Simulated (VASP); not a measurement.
The cell holds one SrTe (rock salt) (110) slab, with vacuum along c, ions free to move until forces fall under 0.03 eV/Å, no reconstruction beyond this cell, dipole correction on. Ionisation potential and electron affinity count from the cell's own band edges, surface states included.

Consider the following.

```
CELL_PARAMETERS angstrom
      4.75466     0.00000     0.00000
      0.00000     6.72411     0.00000
      0.00000     0.00000    29.40839
ATOMIC_POSITIONS crystal
  Te 0.50000 0.00000 0.29531
  Te 0.50000 0.00000 0.45832
  Te 0.00000 0.50000 0.37978
  Te 0.50000 0.00000 0.62022
  Te 0.00000 0.50000 0.54168
  Te 0.00000 0.50000 0.70469
  Sr 0.50000 0.50000 0.30593
  Sr 0.00000 0.00000 0.37333
  Sr 0.50000 0.50000 0.46268
  Sr 0.00000 0.00000 0.53732
  Sr 0.50000 0.50000 0.62667
  Sr 0.00000 0.00000 0.69407
```

The numbers are results of PBE GGA, VASP's PBE PAW potentials (set 64) (plane waves; VASP), not measurements. Settings: 400 eV cut-off, 4×3×1 Γ-centred mesh, Gaussian smearing of 0.050 eV, potentials Te Sr_sv.

Slab and bulk use different k-meshes, so the surface energy is good to a few per cent at best.

The surface energy comes out as 0.57 J/m^2, the ionisation potential is 4.20 eV and the electron affinity comes out as 2.60 eV.

The cell is a thin slab with vacuum, built from SrTe (rock salt): (110) face.
